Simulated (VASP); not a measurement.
Set up this calculation in VASP 6.6.1, as the native input.

| Quantity | Value |
| --- | --- |
| Task | band structure |
| Functional | LAK |
| Potentials or basis | VASP PAW PBE potentials, release 64 (Cu, B_h) |
| Cutoff | 900 eV |
| k mesh | 5 × 5 × 5 |
| Occupations | methfessel-paxton, width 0.1 eV |
| Spin | no spin polarisation |
| Further INCAR settings | ALGO = Normal; EDIFF = 1e-07 |

The structure of Cu2B lies in POSCAR:

```
Cu2B
1.0
   -0.0497820000      3.2908390000      3.1956830000
    3.2973230000     -0.0830710000      3.2289710000
    3.2487410000      3.2755460000     -0.0344880000
Cu B
4 2
Direct
    0.1250000000      0.1250000000      0.1250000000
    0.6250000000      0.1250000000      0.1250000000
    0.1250000000      0.1250000000      0.6250000000
    0.1250000000      0.6250000000      0.1250000000
    0.5000000000      0.5000000000      0.5000000000
    0.7500000000      0.7500000000      0.7500000000
```

The cell was built by a generator and needn't be a form met in nature.

The cell isn't the ideal one: cell strained at random at fixed volume.

One way to write it, as run:

INCAR

```
PREC     = Accurate       # precision mode
ENCUT    = 900            # plane-wave cutoff, eV
EDIFF    = 1E-7           # SCF threshold, eV
ISMEAR   = 1              # smearing method
SIGMA    = 0.1            # smearing width, eV
LREAL    = False          # projectors in reciprocal space
LASPH    = True           # aspherical terms in the spheres
NELM     = 80             # most SCF steps
ALGO     = Normal         # electronic algorithm
ISIF     = 2              # what is computed and relaxed
LWAVE    = False          # write WAVECAR
LCHARG   = False          # write CHGCAR
LMAXMIX  = 4              # l up to which the mixer works
METAGGA  = LAK            # meta-GGA
LMIXTAU  = True
```

KPOINTS

```
regular mesh
0
Gamma
  5 5 5
```

KPOINTS_OPT

```
path XGY,LGZ,NGM,RG
15
line-mode
reciprocal
 0.5000000000  0.0000000000  0.0000000000  X
 0.0000000000  0.0000000000  0.0000000000  G

 0.0000000000  0.0000000000  0.0000000000  G
 0.0000000000  0.5000000000  0.0000000000  Y

 0.5000000000  0.5000000000  0.0000000000  L
 0.0000000000  0.0000000000  0.0000000000  G

 0.0000000000  0.0000000000  0.0000000000  G
 0.0000000000  0.0000000000  0.5000000000  Z

 0.5000000000  0.0000000000  0.5000000000  N
 0.0000000000  0.0000000000  0.0000000000  G

 0.0000000000  0.0000000000  0.0000000000  G
 0.0000000000  0.5000000000  0.5000000000  M

 0.5000000000  0.5000000000  0.5000000000  R
 0.0000000000  0.0000000000  0.0000000000  G
```

Potentials or basis: VASP PAW PBE potentials, release 64 (Cu, B_h).

Command:

```sh
$ cat potpaw_PBE.64/Cu/POTCAR potpaw_PBE.64/B_h/POTCAR > POTCAR
$ mpirun -np 1 vasp_std > vasp.out
```

It gave:

The pressure is 1.0 GPa and the largest force is 0.006 eV/Å. The band gap along the path is none (metal or under the smearing width).

Caveat: the PAW data sets were made with another functional, which shifts forces and pressure a little.

Run time: 24 min on 1 thread of Intel(R) Xeon(R) 6975P-C (Granite Rapids), with other jobs on the host, peak memory 0.6 GiB.
